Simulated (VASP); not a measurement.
# LuAs in VASP: further runs

Runs on LuAs. Level: PBE+D3(BJ). Tasks: single point.

Everything below comes from runs of VASP 6.6.1. Logs are shortened: lines on timing, memory, paths and dates and some standing lists are left out, and cuts for length are marked.

### Step 1. The structure

The cell holds a slab with vacuum, 2 atoms: a = 3.855 Å, b = 3.855 Å, c = 28.000 Å, α = 90.00°, β = 90.00°, γ = 90.00°.

The cell was built by a generator and needn't be a form met in nature.

### Step 2. Single point, PBE+D3(BJ)

INCAR reads:

```
PREC = Accurate
ENCUT = 520
EDIFF = 1E-6
ISMEAR = 0
SIGMA = 0.1
LREAL = F
LASPH = T
NELM = 100
ALGO = Normal
ISIF = 2
LWAVE = F
LCHARG = T
LDIPOL = T
IDIPOL = 3
DIPOL = 0.5 0.5 0.500
GGA = PE
IVDW = 12
LELF = T
LVHAR = T
LVACPOTAV = T
NBANDS = 22
```

KPOINTS reads:

```
Automatic mesh
0
Gamma
  12 12 1
```

POSCAR reads:

```
LuAs
1.0
    3.8554890496      0.0000000000      0.0000000000
    0.0000000000      3.8554890496      0.0000000000
    0.0000000000      0.0000000000     28.0000000000
Lu As
1 1
Direct
    0.0000000000      0.0000000000      0.4999853794
    0.5000000000      0.5000000000      0.5000146206
```

Potentials or basis: VASP PAW PBE potentials, release 64 (Lu, As).

Command:

```
$ cat potpaw_PBE.64/Lu/POTCAR potpaw_PBE.64/As/POTCAR > POTCAR
$ mpirun -np 1 vasp_std > vasp.out
```

OUTCAR:

```text
PREC = Accurate
   ENCUT = 520
   EDIFF = 1E-6
   ISMEAR = 0
   LREAL = F
   LASPH = T
   NELM = 100
   ISIF = 2
   GGA = PE
   IVDW = 12
 IVDW          = 12

 ion  position               nearest neighbor table
   1  0.000  0.000  0.500-   2 2.73   2 2.73   2 2.73   2 2.73
   2  0.500  0.500  0.500-   1 2.73   1 2.73   1 2.73   1 2.73

  LATTYP: Found a simple tetragonal cell.
 ALAT       =     3.8554890496
 C/A-ratio  =     7.2623731101

  Lattice vectors:

 A1 = (   3.8554890496,   0.0000000000,   0.0000000000)
 A2 = (   0.0000000000,   3.8554890496,   0.0000000000)
 A3 = (   0.0000000000,   0.0000000000,  28.0000000000)

Analysis of symmetry for initial positions (statically):
=====================================================================
 Subroutine PRICEL returns:
 Original cell was already a primitive cell.

 Routine SETGRP: Setting up the symmetry group for a
 simple tetragonal supercell.

 Subroutine GETGRP returns: Found  8 space group operations
 (whereof  8 operations were pure point group operations)
 out of a pool of 16 trial point group operations.

The static configuration has the point symmetry C_4v.

Analysis of symmetry for dynamics (positions and initial velocities):
=====================================================================
 Subroutine PRICEL returns:
 Original cell was already a primitive cell.

 Routine SETGRP: Setting up the symmetry group for a
 simple tetragonal supercell.

 Subroutine GETGRP returns: Found  8 space group operations
 (whereof  8 operations were pure point group operations)
 out of a pool of 16 trial point group operations.

The dynamic configuration has the point symmetry C_4v.

 Subroutine INISYM returns: Found  8 space group operations
 (whereof  8 operations are pure point group operations),
 and found     1 'primitive' translations

----------------------------------------------------------------------------------------

                                     Primitive cell

  volume of cell :     416.2143

  direct lattice vectors                    reciprocal lattice vectors
     3.855489050  0.000000000  0.000000000     0.259370468  0.000000000  0.000000000
     0.000000000  3.855489050  0.000000000     0.000000000  0.259370468  0.000000000
     0.000000000  0.000000000 28.000000000     0.000000000  0.000000000  0.035714286

  length of vectors
     3.855489050  3.855489050 28.000000000     0.259370468  0.259370468  0.035714286

  position of ions in fractional coordinates (direct lattice)
     0.000000000  0.000000000  0.499985379
     0.500000000  0.500000000  0.500014621

  ion indices of the primitive-cell ions
   primitive index   ion index
                 1           1
                 2           2

----------------------------------------------------------------------------------------

 KPOINTS: Automatic mesh

Automatic generation of k-mesh.
 Grid dimensions read from file:
 generate k-points for:   12   12    1

 Generating k-lattice:

  Cartesian coordinates                     Fractional coordinates (reciprocal lattice)
     0.021614206  0.000000000  0.000000000     0.083333333  0.000000000  0.000000000
     0.000000000  0.021614206  0.000000000     0.000000000  0.083333333  0.000000000
     0.000000000  0.000000000  0.035714286     0.000000000  0.000000000  1.000000000

  Length of vectors
     0.021614206  0.021614206  0.035714286

  Shift w.r.t. Gamma in fractional coordinates (k-lattice)
     0.000000000  0.000000000  0.000000000

 Subroutine IBZKPT returns following result:
 ===========================================

 Found     28 irreducible k-points:

 Following reciprocal coordinates:
            Coordinates               Weight
  0.000000  0.000000  0.000000      1.000000
  0.083333  0.000000  0.000000      4.000000
  0.166667  0.000000  0.000000      4.000000
  0.250000  0.000000  0.000000      4.000000
  0.333333  0.000000  0.000000      4.000000
  0.416667  0.000000  0.000000      4.000000
[... 16 lines left out ...]
  0.333333  0.333333  0.000000      4.000000
  0.416667  0.333333  0.000000      8.000000
 [... further k-points ...]
   k-points           NKPTS =     28   k-points in BZ     NKDIM =     28   number of bands    NBANDS=     22
   number of dos      NEDOS =    301   number of ions     NIONS =      2
   total plane-waves  NPLWV = 189000
   dimension x,y,z NGX =    30 NGY =   30 NGZ =  210
   dimension x,y,z NGXF=    60 NGYF=   60 NGZF=  420
   ions per type =               1   1
   NGX,Y,Z   is equivalent  to a cutoff of  12.94, 12.94, 12.47 a.u.
   NGXF,Y,Z  is equivalent  to a cutoff of  25.87, 25.87, 24.94 a.u.
 SYSTEM =  unknown system
   PREC   = accura    normal or accurate (medium, high low for compatibility)
   ISTART =      0    job   : 0-new  1-cont  2-samecut
   ICHARG =      2    charge: 1-file 2-atom 10-const
   ISPIN  =      1    spin polarized calculation?
   LNONCOLLINEAR =      F non collinear calculations
   LSORBIT =      F    spin-orbit coupling
   LASPH  =      T    aspherical Exc in radial PAW
   ENCUT  =  520.0 eV  38.22 Ry    6.18 a.u.   7.17  7.17 52.06*2*pi/ulx,y,z
   NELM   =    100;   NELMIN=  2; NELMDL= -5     # of ELM steps
   EDIFF  = 0.1E-05   stopping-criterion for ELM
   LREAL  =      F    real-space projection
   EDIFFG = 0.1E-04   stopping-criterion for IOM
   NSW    =      0    number of steps for IOM
   IBRION =     -1    ionic relax: 0-MD 1-quasi-New 2-CG
   NFREE  =      0    steps in history (QN), initial steepest desc. (CG)
   ISIF   =      2    stress and relaxation
   ISYM   =      2    0-nonsym 1-usesym 2-fastsym
   POTIM  = 0.5000    time-step for ionic-motion
   TEBEG  =    0.0;   TEEND  =   0.0 temperature during run
   PSTRESS=    0.0 pullay stress
   NELECT =      30.0000    total number of electrons
   NUPDOWN=      -1.0000    fix difference up-down
   EMIN   =  10.00;   EMAX   =-10.00  energy-range for DOS
   EFERMI =   0.00;   METHOD = LEGACY
   ISMEAR =     0;   SIGMA  =   0.10  broadening in eV -4-tet -1-fermi 0-gaus
   EFERMI_NEDOS =   21; number of points for ismear=-14 and -15
   IALGO  =     38    algorithm
   IMIX   =      4    mixing-type and parameters
     AMIX     =   0.40;   BMIX     =  1.00
     AMIX_MAG =   1.60;   BMIX_MAG =  1.00
  volume/ion in A,a.u.               =     208.11      1404.38
  Fermi-wavevector in a.u.,A,eV,Ry     =   0.681307  1.287484  6.315544  0.464179
  Thomas-Fermi vector in A             =   1.760051
   LORBIT       =      0    0 simple, 1 ext, 2 COOP (PROOUT), +10 PAW based schemes
   GGA     = PE    functional components
   LHFCALC =     F    Hartree Fock is set to
   AEXX    =    0.0000 exact exchange contribution
   IVDW    =    12    specifies the selected vdW correction
   LEPSILON=     F    determine dielectric tensor
   LRPA    =     F    only Hartree local field effects (RPA)
 non-spin polarized calculation
 Gauss-broadening in eV      SIGMA  =   0.10
  energy-cutoff  :      520.00
  volume of cell :      416.21
 maximum number of plane-waves:     11276
 NGX is ok and might be reduce to    30
   NGX = 15   NGY = 15   NGZ =105

 number of electron      30.0000016 magnetization

 dipolmoment           0.000000      0.000000      0.000236 electrons x Angstroem

 Free energy of the ion-electron system (eV)
  ---------------------------------------------------
  ext. energy  EPLUGINS =         0.00000000
  ---------------------------------------------------
  free energy    TOTEN  =       -10.39134102 eV

  energy without entropy =      -10.39026504  energy(sigma->0) =      -10.39080303

 E-fermi :  -2.3644     XC(G=0):  -1.7213

 val. band max:       -2.6713454323   @ k =   0.0833   0.0000   0.0000
 cond. band min:      -2.3523480099   @ k =   0.0000   0.0000   0.0000
 fundamental gap:      0.3189974224
 Fermi energy:        -2.3644194145

 k-point     1 :       0.0000    0.0000    0.0000
  band No.  band energies     occupation
      1     -59.4149      2.00000
      2     -30.4169      2.00000
      3     -29.9040      2.00000
      4     -29.9040      2.00000
      5     -13.4781      2.00000
      6      -8.1984      2.00000
[... 14 lines left out ...]
     21       0.4692      0.00000
     22       0.7543      0.00000

 k-point     2 :       0.0833    0.0000    0.0000
  band No.  band energies     occupation
      1     -59.4148      2.00000
      2     -30.4163      2.00000
      3     -29.9116      2.00000
      4     -29.9028      2.00000
      5     -13.4130      2.00000
      6      -8.1969      2.00000
[... 14 lines left out ...]
     21       0.6157      0.00000
     22       0.8221      0.00000

 k-point     3 :       0.1667    0.0000    0.0000
  band No.  band energies     occupation
      1     -59.4144      2.00000
      2     -30.4148      2.00000
      3     -29.9322      2.00000
      4     -29.8994      2.00000
      5     -13.2265      2.00000
      6      -8.1930      2.00000
[... 14 lines left out ...]
     21       1.0168      0.00000
     22       1.3213      0.00000

 k-point     4 :       0.2500    0.0000    0.0000
  band No.  band energies     occupation
      1     -59.4138      2.00000
      2     -30.4127      2.00000
      3     -29.9601      2.00000
      4     -29.8947      2.00000
      5     -12.9468      2.00000
      6      -8.1877      2.00000
[... 14 lines left out ...]
     21       1.3192      0.00000
     22       1.6344      0.00000

 k-point     5 :       0.3333    0.0000    0.0000
  band No.  band energies     occupation
      1     -59.4133      2.00000
      2     -30.4107      2.00000
      3     -29.9878      2.00000
      4     -29.8901      2.00000
      5     -12.6278      2.00000
      6      -8.1823      2.00000
[... 417 lines left out ...]
 k-point    22 :       0.5000    0.2500    0.0000
  band No.  band energies     occupation
      1     -59.4116      2.00000
      2     -30.4050      2.00000
      3     -30.0034      2.00000
      4     -29.9388      2.00000
      5     -12.3929      2.00000
      6      -8.1726      2.00000
[... 14 lines left out ...]
     21       2.4826      0.00000
     22       3.4247      0.00000

 k-point    23 :       0.3333    0.3333    0.0000
  band No.  band energies     occupation
      1     -59.4116      2.00000
      2     -30.4051      2.00000
      3     -29.9722      2.00000
      4     -29.9695      2.00000
      5     -12.4973      2.00000
      6      -8.1734      2.00000
[... 14 lines left out ...]
     21       2.0298      0.00000
     22       2.5272      0.00000

 k-point    24 :       0.4167    0.3333    0.0000
  band No.  band energies     occupation
      1     -59.4112      2.00000
      2     -30.4038      2.00000
      3     -29.9903      2.00000
      4     -29.9667      2.00000
      5     -12.4725      2.00000
      6      -8.1713      2.00000
[... 14 lines left out ...]
     21       2.3957      0.00000
     22       2.8864      0.00000

 [... further k-points ...]

------------------------ aborting loop because EDIFF is reached ----------------------------------------

 vacuum level on the upper side and lower side of the slab       (xc-potential included)        -0.139        -0.141

 Edisp (eV)   -0.30922

 E8    (eV) :    -0.1554

  FORCE on cell =-STRESS in cart. coord.  units (eV):
  Direction    XX          YY          ZZ          XY          YZ          ZX
  --------------------------------------------------------------------------------------
  -------------------------------------------------------------------------------------
  Total       0.13143     0.13143    -0.01006     0.00000     0.00000     0.00000
  in kB       0.50591     0.50591    -0.03874     0.00000     0.00000     0.00000
  external pressure =        0.32 kB  Pullay stress =        0.00 kB

 VOLUME and BASIS-vectors are now :
 -----------------------------------------------------------------------------
  energy-cutoff  :      520.00
  volume of cell :      416.21
      direct lattice vectors                 reciprocal lattice vectors
     3.855489050  0.000000000  0.000000000     0.259370468  0.000000000  0.000000000
     0.000000000  3.855489050  0.000000000     0.000000000  0.259370468  0.000000000
     0.000000000  0.000000000 28.000000000     0.000000000  0.000000000  0.035714286

 POSITION                                       TOTAL-FORCE (eV/Angst)
 -----------------------------------------------------------------------------------
      0.00000      0.00000     13.99959        -0.000000      0.000000      0.000938
      1.92774      1.92774     14.00041         0.000000      0.000000     -0.000938
 -----------------------------------------------------------------------------------
    total drift:                               -0.000000     -0.000000      0.000051

  FREE ENERGIE OF THE ION-ELECTRON SYSTEM (eV)
  ---------------------------------------------------
  free  energy   TOTEN  =       -10.7005596558 eV

  energy  without entropy=      -10.6994836810  energy(sigma->0) =      -10.70002167

 vacuum level on the upper side and lower side of the slab         0.851         0.849
```

It took 4.2 min on 1 thread of AMD EPYC 9R45 (Zen 5), shared host; peak memory 0.6 GiB.

Results:

```
Free energy                     : -10.7006 eV
Band gap on the k mesh          : none (metal or under the smearing width)
Dispersion energy per atom      : -0.155 eV
Work function of the upper face : 3.22 eV
Work function of the lower face : 3.21 eV
```

### Step 3. Single point, PBE+D3(BJ)

INCAR reads:

```
SYSTEM = LuAs
PREC = Accurate
ENCUT = 520
EDIFF = 1E-6
ISMEAR = 0
SIGMA = 0.1
LREAL = .False.
LASPH = .True.
NELM = 60
ALGO = Normal
ISIF = 2
LWAVE = .False.
LCHARG = .True.
LDIPOL = .True.
IDIPOL = 3
DIPOL = 0.5 0.5 0.500
GGA = PE
IVDW = 12
LELF = .True.
LVHAR = .True.
LVACPOTAV = .True.
NBANDS = 22
```

KPOINTS reads:

```
Automatic mesh
0
Gamma
  12 12 1
  0 0 0
```

POSCAR is that of step 2.

Potentials or basis: VASP PAW PBE potentials, release 64 (Lu, As).

Command:

```
$ cat potpaw_PBE.64/Lu/POTCAR potpaw_PBE.64/As/POTCAR > POTCAR
$ mpirun -np 1 vasp_std > vasp.out
```

Run time: 4.1 min. Hardware: 1 thread of AMD EPYC 9R45 (Zen 5), shared host; peak memory 0.6 GiB.

Results (log left out):

* Free energy: -10.7006 eV
* Band gap on the k mesh: none (metal or under the smearing width)
* Dispersion energy per atom: -0.155 eV
* Work function of the upper face: 3.22 eV
* Work function of the lower face: 3.21 eV

Levels at points of the mesh, in eV from the Fermi level:
| k point | band 12 | band 13 | band 14 | band 15 | band 16 | band 17 | band 18 | band 19 |
| --- | --- | --- | --- | --- | --- | --- | --- | --- |
| (0.00, 0.00, 0.00) | -5.63 | -2.22 | -0.34 | 0.01 | 0.01 | 0.17 | 2.53 | 2.60 |
| (0.50, 0.00, 0.00) | -5.58 | -4.84 | -2.31 | -2.25 | 1.31 | 2.47 | 3.02 | 3.92 |
| (0.50, 0.50, 0.00) | -5.59 | -2.40 | -2.40 | -0.45 | 0.72 | 0.72 | 1.41 | 3.31 |

Spin-orbit coupling is left out, which matters for the levels of Lu.

### Step 4. Single point, PBE+D3(BJ)

INCAR reads:

```
  PREC = Accurate
  ENCUT = 520
  EDIFF = 1E-6
  ISMEAR = 0
  SIGMA = 0.1
  LREAL = False
  LASPH = True
  NELM = 100
  ALGO = Normal
  ISIF = 2
  LWAVE = False
  LCHARG = False
  LDIPOL = True
  IDIPOL = 3
  DIPOL = 0.5 0.5 0.500
  GGA = PE
  IVDW = 12
  NBANDS = 38
```

KPOINTS reads:

```
regular mesh
0
Gamma
  12 12 1
```

POSCAR reads:

```
LuAs
1.0
    3.8554890496      0.0000000000      0.0000000000
    0.0000000000      3.8554890496      0.0000000000
    0.0000000000      0.0000000000     32.6032750144
Lu As
2 2
Direct
    0.0000000000      0.0000000000      0.4610187553
    0.5000000000      0.5000000000      0.5389812014
    0.5000000000      0.5000000000      0.4515268198
    0.0000000000      0.0000000000      0.5484732234
```

Command:

```
$ cat potpaw_PBE.64/Lu/POTCAR potpaw_PBE.64/As/POTCAR > POTCAR
$ mpirun -np 1 vasp_std > vasp.out
```

Run time: 9.6 min. Hardware: 1 thread of AMD EPYC 9R45 (Zen 5), shared host; peak memory 0.77 GiB.

The run converged. Its results:

- Free energy: -23.8017 eV
- Largest force: 0.030 eV/Å
- Band gap on the k mesh: none (metal or under the smearing width)
- Dispersion energy per atom: -0.272 eV

Forces on the atoms (eV/Å):
```
Lu   0.000  0.000 -0.015
Lu   0.000  0.000  0.015
As   0.000  0.000 -0.030
As   0.000  0.000  0.030
```

Levels at points of the mesh, in eV from the Fermi level:
```
           k point  band 28  band 29  band 30  band 31  band 32  band 33
(0.00, 0.00, 0.00)    -0.09    -0.09     0.08     0.08     0.75     1.50
(0.50, 0.00, 0.00)    -2.10    -2.00    -2.00     2.10     2.10     3.66
(0.50, 0.50, 0.00)    -2.11    -1.23    -1.23     0.02     0.02     3.12
```

The run has no spin-orbit coupling, so splittings on Lu are missing.

### Step 5. Single point, PBE+D3(BJ)

INCAR reads:

```
ALGO = Fast
DIPOL = 0.5 0.5 0.500
EDIFF = 1E-6
ENCUT = 520
GGA = PE
IDIPOL = 3
ISIF = 2
ISMEAR = 0
IVDW = 12
LASPH = True
LCHARG = False
LDIPOL = True
LREAL = False
LWAVE = False
NBANDS = 38
NELM = 60
PREC = Accurate
SIGMA = 0.1
```

KPOINTS reads:

```
k-points
0
Gamma
  12 12 1
```

POSCAR reads:

```
LuAs
1.0
    3.8554890496      0.0000000000      0.0000000000
    0.0000000000      3.8554890496      0.0000000000
    0.0000000000      0.0000000000     32.6032750144
Lu As
2 2
Direct
    0.0000000000      0.0000000000      0.4311660812
    0.0000000000      0.0000000000      0.5688224765
    0.5000000000      0.5000000000      0.4320182193
    0.5000000000      0.5000000000      0.5679932230
```

Command:

```
$ cat potpaw_PBE.64/Lu/POTCAR potpaw_PBE.64/As/POTCAR > POTCAR
$ mpirun -np 1 vasp_std > vasp.out
```

Run time: 21 min. Hardware: 1 thread of AMD EPYC 9R45 (Zen 5), shared host; peak memory 0.78 GiB.

Results (log left out):

| Property | Result |
| --- | --- |
| Free energy | -21.5776 eV |
| Largest force | 0.007 eV/Å |
| Band gap on the k mesh | none (metal or under the smearing width) |
| Dispersion energy per atom | -0.213 eV |

Forces on the atoms (eV/Å):
```
Lu   0.000  0.000 -0.006
Lu   0.000  0.000  0.007
As   0.000  0.000  0.003
As   0.000  0.000 -0.004
```

Levels at points of the mesh, in eV from the Fermi level:
```
           k point  band 26  band 27  band 28  band 29  band 30  band 31  band 32  band 33  band 34  band 35
(0.00, 0.00, 0.00)    -1.50    -0.13    -0.10    -0.06     0.19     0.19     0.28     0.28     1.47     2.72
(0.50, 0.00, 0.00)    -4.53    -2.32    -2.09    -2.05    -1.65     0.69     1.93     2.34     3.16     3.40
(0.50, 0.50, 0.00)    -2.27    -2.09    -2.09    -0.50     0.13     0.69     0.69     0.90     1.27     1.27
```

### Step 6. The runs side by side

```tsv
cell	gap on the mesh (eV)	largest force (eV/Å)
P4mm, 208.11 Å³/atom	none	-
P4/nmm, 121.16 Å³/atom	none	0.03
P4/mmm, 121.16 Å³/atom	none	0.01
```

Alike in all rows: task single point; level PBE+D3(BJ); potentials or basis VASP PAW PBE potentials, release 64 (Lu, As); no spin polarisation; k mesh 12 × 12 × 1; cutoff (eV) 520; smearing gaussian 0.1 eV.

Every run on the cell as given and a fine mesh finds a metal.

Total energies depend on the potentials used, so only differences within one code and one set of settings carry meaning.
